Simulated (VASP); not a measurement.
Input:

```
CELL_PARAMETERS angstrom
     -1.70987     1.70987     1.70987
      1.70987    -1.70987     1.70987
      1.70987     1.70987    -1.70987
ATOMIC_POSITIONS crystal
  Li 0.00000 0.00000 0.00000
```

These are optB88-vdW, VASP's PBE PAW potentials (set 64) (plane waves; VASP 6.6.1) values and carry that method's errors. Numerical set-up: 520 eV cut-off, 17×17×17 Γ-centred mesh, tetrahedra with Blöchl corrections, potentials Li_sv.

Task: The job: Li (bcc), 1 atom, optB88-vdW, static run, 520 eV, 17×17×17 Γ-centred mesh. Roughly how much core time does it take on a busy server core?

Result: About 50 core-seconds (one run on a shared machine, a rough figure). It had 165 irreducible k-points, 5 bands, up to 559 plane waves and 12 electronic steps.

The compound is Li in the bcc structure. It was relaxed first, which changed the volume by -6 %.
